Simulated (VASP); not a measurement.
These are LDA (Ceperley-Alder, Perdew-Zunger), VASP's LDA PAW potentials (set 64) (plane waves; VASP 6.6.1) values and carry that method's errors.

A VASP calculation is set up with these files.

### POSCAR
```
Ni3Fe
1
    3.4423063591     0.0000000000     0.0000000000
    0.0000000000     3.4423063591     0.0000000000
   -0.0000000000    -0.0000000000     3.4423063591
Fe Ni
1 3
Direct
  0.0000000000   0.0000000000   0.0000000000
  0.0000000000   0.5000000000   0.5000000000
  0.5000000000   0.0000000000   0.5000000000
  0.5000000000   0.5000000000   0.0000000000
```

File KPOINTS:
```
k-points along high-symmetry lines
15
Line-mode
Reciprocal
  0.000000   0.000000   0.000000 ! GAMMA
  0.000000   0.500000   0.000000 ! X

  0.000000   0.500000   0.000000 ! X
  0.500000   0.500000   0.000000 ! M

  0.500000   0.500000   0.000000 ! M
  0.000000   0.000000   0.000000 ! GAMMA

  0.000000   0.000000   0.000000 ! GAMMA
  0.500000   0.500000   0.500000 ! R

  0.500000   0.500000   0.500000 ! R
  0.000000   0.500000   0.000000 ! X

  0.500000   0.500000   0.500000 ! R
  0.500000   0.500000   0.000000 ! M
```

INCAR:
```
! general
SYSTEM  = Ni3Fe
PREC    = Accurate
ENCUT   = 400   ! plane-wave cut-off (eV)
LREAL   = .FALSE.
LASPH   = .TRUE.
ICHARG  = 11   ! fixed density

! electronic loop
EDIFF   = 1E-7   ! SCF stop (eV)
NELM    = 100
ALGO    = Normal   ! blocked Davidson
LMAXMIX = 4   ! l cut-off of mixed one-centre charges

! smearing
ISMEAR  = 0   ! Gaussian
SIGMA   = 0.05   ! width (eV)

! spin
ISPIN   = 2   ! spin-polarised
MAGMOM  = 2.7 0.6 0.6 0.6

! output
LWAVE   = .FALSE.
LCHARG  = .FALSE.
LORBIT  = 11   ! lm-projected
```

POTCAR, in this order: Fe Ni (LDA.64 set). Program: vasp_std. Read from the step before: CHGCAR.

Output of the run:

**OSZICAR**
```
       N       E                     dE             d eps       ncg     rms          rms(c)
DAV:   1     0.209279977145E+03    0.20928E+03   -0.14988E+04  9416   0.187E+03
DAV:   2    -0.165279450802E+02   -0.22581E+03   -0.21731E+03  9080   0.342E+02
DAV:   3    -0.272487687185E+02   -0.10721E+02   -0.10173E+02  9243   0.104E+02
DAV:   4    -0.273887684155E+02   -0.14000E+00   -0.13973E+00 10484   0.121E+01
DAV:   5    -0.273932898582E+02   -0.45214E-02   -0.45211E-02 12344   0.175E+00
DAV:   6    -0.273933991175E+02   -0.10926E-03   -0.10926E-03 11089   0.251E-01
DAV:   7    -0.273934018084E+02   -0.26908E-05   -0.26917E-05 12393   0.380E-02
DAV:   8    -0.273934018483E+02   -0.39898E-07   -0.39456E-07  9091   0.510E-03
   1 F= -.27393402E+02 E0= -.27390638E+02  d E =-.552834E-02  mag=     4.4122
```

OUTCAR:
```



 magnetization (x)

# of ion       s       p       d       tot
------------------------------------------
    1        0.007   0.010   2.679   2.695
    2       -0.015  -0.025   0.700   0.660
    3       -0.015  -0.025   0.700   0.660
    4       -0.015  -0.025   0.700   0.660
--------------------------------------------------
tot         -0.038  -0.065   4.780   4.677
```
(Selected blocks of OUTCAR.)

**OUTCAR**
```
 val. band max:        9.4987347853   @ k =   0.0000   0.3571   0.0000

 cond. band min:       9.5090854727   @ k =   0.2857   0.2857   0.2857



 spin component 1

 k-point     1 :       0.0000    0.0000    0.0000
  band No.  band energies     occupation
      1      -0.1848      1.00000
      2       3.7910      1.00000
      3       3.7910      1.00000
      4       4.3297      1.00000
      5       4.5670      1.00000
      6       4.5670      1.00000
      7       4.5670      1.00000
      8       6.6838      1.00000
      9       6.6838      1.00000
     10       6.6838      1.00000
     11       7.9303      1.00000
     12       7.9303      1.00000
     13       8.7671      1.00000
     14       8.8026      1.00000
     15       8.8026      1.00000
     16       9.0008      1.00000
     17       9.0008      1.00000
     18       9.0008      1.00000
     19       9.0388      1.00000
     20       9.0388      1.00000
     21       9.0388      1.00000
     22      11.7905      0.00000
     23      11.7905      0.00000
     24      11.7905      0.00000
     25      19.2193      0.00000

 k-point     2 :       0.0000    0.0357    0.0000
  band No.  band energies     occupation
      1      -0.1671      1.00000
      2       3.7973      1.00000
      3       3.8003      1.00000
      4       4.3367      1.00000
      5       4.5729      1.00000
      6       4.5737      1.00000
      7       4.5737      1.00000
      8       6.6766      1.00000
      9       6.6892      1.00000
     10       6.6892      1.00000
     11       7.9234      1.00000
     12       7.9327      1.00000
     13       8.7605      1.00000
     14       8.7938      1.00000
     15       8.7981      1.00000
     16       8.9612      1.00000
     17       8.9612      1.00000
     18       9.0009      1.00000
     19       9.0156      1.00000
     20       9.0156      1.00000
     21       9.0388      1.00000
     22      11.6981      0.00000
...
```

The density is held fixed in this step and the k-points lie only on lines, so its total energy and stress have no physical meaning, and its occupations and magnetic moments are not averages over the Brillouin zone. The compound is a metal: the "val. band max" and "cond. band min" are only the sampled levels next to the Fermi level, not the edges of a gap.

The compound is Ni3Fe in the L1_2 structure. It was relaxed first, which changed the volume by -9 %.
